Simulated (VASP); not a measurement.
OSZICAR of a VASP run on SiO2 (quartz):

File OSZICAR:
```
...
DAV:   2    -0.779071446476E+02   -0.64762E-03   -0.27791E-02  1126   0.108E+00    0.115E-01
DAV:   3    -0.779068675003E+02    0.27715E-03   -0.52068E-04  1151   0.176E-01    0.572E-02
DAV:   4    -0.779067737225E+02    0.93778E-04   -0.27662E-04  1136   0.126E-01    0.135E-02
DAV:   5    -0.779067771006E+02   -0.33781E-05   -0.47361E-05  1156   0.465E-02    0.119E-02
DAV:   6    -0.779067767045E+02    0.39607E-06   -0.54596E-07   698   0.537E-03
   6 F= -.77906777E+02 E0= -.77906777E+02  d E =-.166457E-02
       N       E                     dE             d eps       ncg     rms          rms(c)
DAV:   1    -0.779055786073E+02    0.11985E-02   -0.47064E+00   986   0.153E+01    0.659E-01
DAV:   2    -0.779082136687E+02   -0.26351E-02   -0.11491E-01  1131   0.219E+00    0.231E-01
DAV:   3    -0.779071076766E+02    0.11060E-02   -0.20574E-03  1151   0.353E-01    0.117E-01
DAV:   4    -0.779067157484E+02    0.39193E-03   -0.11979E-03  1136   0.263E-01    0.276E-02
DAV:   5    -0.779067318651E+02   -0.16117E-04   -0.20756E-04  1156   0.972E-02    0.251E-02
DAV:   6    -0.779067302315E+02    0.16335E-05   -0.25121E-06   878   0.108E-02    0.181E-02
DAV:   7    -0.779067289049E+02    0.13266E-05   -0.49386E-06  1118   0.193E-02    0.252E-03
DAV:   8    -0.779067288556E+02    0.49273E-07   -0.10412E-06   678   0.769E-03
   7 F= -.77906729E+02 E0= -.77906729E+02  d E =-.161672E-02
       N       E                     dE             d eps       ncg     rms          rms(c)
DAV:   1    -0.779067722083E+02   -0.43303E-04   -0.12360E+00   986   0.783E+00    0.329E-01
DAV:   2    -0.779074209582E+02   -0.64875E-03   -0.27718E-02  1126   0.109E+00    0.118E-01
DAV:   3    -0.779071250670E+02    0.29589E-03   -0.58262E-04  1151   0.182E-01    0.565E-02
DAV:   4    -0.779070348372E+02    0.90230E-04   -0.24890E-04  1136   0.118E-01    0.141E-02
DAV:   5    -0.779070365970E+02   -0.17598E-05   -0.42158E-05  1156   0.440E-02    0.113E-02
DAV:   6    -0.779070362226E+02    0.37445E-06   -0.56166E-07   698   0.554E-03
   8 F= -.77907036E+02 E0= -.77907036E+02  d E =-.192409E-02
       N       E                     dE             d eps       ncg     rms          rms(c)
DAV:   1    -0.779073693759E+02   -0.33278E-03   -0.28502E-02   986   0.119E+00    0.869E-02
DAV:   2    -0.779072767995E+02    0.92576E-04   -0.88013E-04  1106   0.191E-01    0.233E-02
DAV:   3    -0.779072671337E+02    0.96659E-05   -0.33421E-05  1116   0.376E-02    0.102E-02
DAV:   4    -0.779072646464E+02    0.24873E-05   -0.63215E-06  1141   0.175E-02    0.361E-03
DAV:   5    -0.779072644613E+02    0.18504E-06   -0.10298E-06   568   0.704E-03
   9 F= -.77907264E+02 E0= -.77907264E+02  d E =-.228239E-03
       N       E                     dE             d eps       ncg     rms          rms(c)
DAV:   1    -0.779087830397E+02   -0.15184E-02   -0.25750E-01   986   0.359E+00    0.259E-01
DAV:   2    -0.779079788035E+02    0.80424E-03   -0.80673E-03  1116   0.579E-01    0.698E-02
DAV:   3    -0.779078904853E+02    0.88318E-04   -0.29688E-04  1131   0.113E-01    0.303E-02
DAV:   4    -0.779078676300E+02    0.22855E-04   -0.57998E-05  1141   0.532E-02    0.106E-02
DAV:   5    -0.779078661628E+02    0.14672E-05   -0.10146E-05  1141   0.210E-02    0.572E-03
DAV:   6    -0.779078661348E+02    0.28074E-07   -0.29309E-07   673   0.363E-03
  10 F= -.77907866E+02 E0= -.77907866E+02  d E =-.829912E-03
       N       E                     dE             d eps       ncg     rms          rms(c)
DAV:   1    -0.779123539939E+02   -0.44878E-02   -0.10300E+00   986   0.718E+00    0.520E-01
DAV:   2    -0.779091386375E+02    0.32154E-02   -0.32749E-02  1116   0.117E+00    0.139E-01
DAV:   3    -0.779087869672E+02    0.35167E-03   -0.11650E-03  1131   0.225E-01    0.610E-02
DAV:   4    -0.779086945686E+02    0.92399E-04   -0.23338E-04  1141   0.107E-01    0.207E-02
DAV:   5    -0.779086892457E+02    0.53229E-05   -0.39520E-05  1141   0.417E-02    0.114E-02
DAV:   6    -0.779086891149E+02    0.13087E-06   -0.10542E-06   703   0.694E-03
  11 F= -.77908689E+02 E0= -.77908689E+02  d E =-.165289E-02
       N       E                     dE             d eps       ncg     rms          rms(c)
DAV:   1    -0.779236144943E+02   -0.14925E-01   -0.41214E+00   986   0.144E+01    0.105E+00
DAV:   2    -0.779106696166E+02    0.12945E-01   -0.13508E-01  1116   0.236E+00    0.278E-01
DAV:   3    -0.779092569068E+02    0.14127E-02   -0.45132E-03  1136   0.448E-01    0.123E-01
DAV:   4    -0.779088739384E+02    0.38297E-03   -0.95530E-04  1141   0.219E-01    0.395E-02
DAV:   5    -0.779088568539E+02    0.17085E-04   -0.15139E-04  1141   0.819E-02    0.231E-02
DAV:   6    -0.779088561795E+02    0.67442E-06   -0.35863E-06  1096   0.125E-02
  12 F= -.77908856E+02 E0= -.77908856E+02  d E =-.181996E-02
       N       E                     dE             d eps       ncg     rms          rms(c)
DAV:   1    -0.779112501891E+02   -0.23933E-02   -0.60243E-01   986   0.548E+00    0.398E-01
DAV:   2    -0.779092951579E+02    0.19550E-02   -0.18313E-02  1111   0.876E-01    0.109E-01
DAV:   3    -0.779090804368E+02    0.21472E-03   -0.74805E-04  1121   0.177E-01    0.466E-02
DAV:   4    -0.779090277343E+02    0.52703E-04   -0.13943E-04  1141   0.815E-02    0.173E-02
DAV:   5    -0.779090235354E+02    0.41989E-05   -0.26135E-05  1141   0.336E-02    0.872E-03
DAV:   6    -0.779090234857E+02    0.49742E-07   -0.84923E-07   693   0.610E-03
  13 F= -.77909023E+02 E0= -.77909023E+02  d E =-.198726E-02
       N       E                     dE             d eps       ncg     rms          rms(c)
DAV:   1    -0.779092737523E+02   -0.25022E-03   -0.66803E-02   986   0.182E+00    0.713E-02
DAV:   2    -0.779093131107E+02   -0.39358E-04   -0.14638E-03  1131   0.250E-01    0.257E-02
DAV:   3    -0.779092997852E+02    0.13325E-04   -0.30283E-05  1181   0.406E-02    0.127E-02
DAV:   4    -0.779092954769E+02    0.43083E-05   -0.11265E-05  1136   0.255E-02    0.329E-03
DAV:   5    -0.779092955011E+02   -0.24158E-07   -0.17827E-06   694   0.957E-03
  14 F= -.77909296E+02 E0= -.77909296E+02  d E =-.272015E-03
       N       E                     dE             d eps       ncg     rms          rms(c)
DAV:   1    -0.779097932446E+02   -0.49777E-03   -0.60159E-01   986   0.547E+00    0.212E-01
DAV:   2    -0.779101919837E+02   -0.39874E-03   -0.13368E-02  1136   0.753E-01    0.765E-02
DAV:   3    -0.779100766799E+02    0.11530E-03   -0.26205E-04  1189   0.120E-01    0.380E-02
DAV:   4    -0.779100376079E+02    0.39072E-04   -0.10439E-04  1136   0.781E-02    0.981E-03
DAV:   5    -0.779100383029E+02   -0.69504E-06   -0.18527E-05  1156   0.292E-02    0.761E-03
DAV:   6    -0.779100381217E+02    0.18117E-06   -0.25855E-07   683   0.388E-03
  15 F= -.77910038E+02 E0= -.77910038E+02  d E =-.101464E-02
       N       E                     dE             d eps       ncg     rms          rms(c)
DAV:   1    -0.779102042825E+02   -0.16598E-03   -0.24059E+00   986   0.109E+01    0.428E-01
DAV:   2    -0.779118055465E+02   -0.16013E-02   -0.54625E-02  1136   0.152E+00    0.154E-01
DAV:   3    -0.779113447656E+02    0.46078E-03   -0.10305E-03  1181   0.240E-01    0.772E-02
DAV:   4    -0.779111822587E+02    0.16251E-03   -0.43933E-04  1136   0.161E-01    0.193E-02
DAV:   5    -0.779111863538E+02   -0.40952E-05   -0.78785E-05  1151   0.600E-02    0.156E-02
DAV:   6    -0.779111856000E+02    0.75386E-06   -0.10008E-06   708   0.761E-03
  16 F= -.77911186E+02 E0= -.77911186E+02  d E =-.216211E-02
       N       E                     dE             d eps       ncg     rms          rms(c)
DAV:   1    -0.779080613206E+02    0.31250E-02   -0.96185E+00   986   0.219E+01    0.877E-01
DAV:   2    -0.779145647901E+02   -0.65035E-02   -0.22872E-01  1136   0.310E+00    0.309E-01
DAV:   3    -0.779127231253E+02    0.18417E-02   -0.40711E-03  1181   0.484E-01    0.159E-01
DAV:   4    -0.779120264204E+02    0.69670E-03   -0.19745E-03  1136   0.345E-01    0.390E-02
DAV:   5    -0.779120513863E+02   -0.24966E-04   -0.35925E-04  1151   0.128E-01    0.335E-02
DAV:   6    -0.779120481505E+02    0.32358E-05   -0.49385E-06  1115   0.152E-02    0.237E-02
DAV:   7    -0.779120456756E+02    0.24749E-05   -0.82070E-06  1141   0.238E-02    0.342E-03
DAV:   8    -0.779120456164E+02    0.59194E-07   -0.13485E-06   673   0.887E-03
  17 F= -.77912046E+02 E0= -.77912046E+02  d E =-.302213E-02
       N       E                     dE             d eps       ncg     rms          rms(c)
DAV:   1    -0.779123359893E+02   -0.29031E-03   -0.37585E-01   986   0.430E+00    0.189E-01
DAV:   2    -0.779125104172E+02   -0.17443E-03   -0.86888E-03  1136   0.609E-01    0.665E-02
DAV:   3    -0.779124238004E+02    0.86617E-04   -0.20196E-04  1121   0.105E-01    0.318E-02
DAV:   4    -0.779124003601E+02    0.23440E-04   -0.68354E-05  1141   0.617E-02    0.902E-03
DAV:   5    -0.779124001958E+02    0.16433E-06   -0.10810E-05  1131   0.227E-02    0.586E-03
DAV:   6    -0.779124001141E+02    0.81676E-07   -0.22786E-07   693   0.340E-03
  18 F= -.77912400E+02 E0= -.77912400E+02  d E =-.354498E-03
       N       E                     dE             d eps       ncg     rms          rms(c)
DAV:   1    -0.779124026089E+02   -0.24131E-05   -0.45169E-03  1026   0.472E-01    0.202E-02
DAV:   2    -0.779124054475E+02   -0.28386E-05   -0.10463E-04  1146   0.669E-02    0.726E-03
DAV:   3    -0.779124043825E+02    0.10650E-05   -0.20900E-06   721   0.114E-02    0.347E-03
DAV:   4    -0.779124041120E+02    0.27051E-06   -0.10469E-06   673   0.819E-03
  19 F= -.77912404E+02 E0= -.77912404E+02  d E =-.358496E-03
```

**Question.** Which electronic solver shows in the log?

**Answer.** It is blocked Davidson (ALGO = Normal, or the opening steps of other solvers). The INCAR had ALGO = Normal.

**Question.** Can the final energy be trusted as converged?

**Answer.** Self-consistency was reached. It stopped with EDIFF = 1E-6, NELM = 100, NSW = 60 and EDIFFG = -0.02 after 19 ionic steps (LDA (Ceperley-Alder, Perdew-Zunger), plane waves, VASP's LDA PAW potentials (set 64)). Energy and stress use the plane-wave basis of the starting cell.

The compound is SiO2 in the quartz structure. This run relaxes it. Symmetry was kept, so distortions that lower it aren't found. The start is the result of an earlier pass.
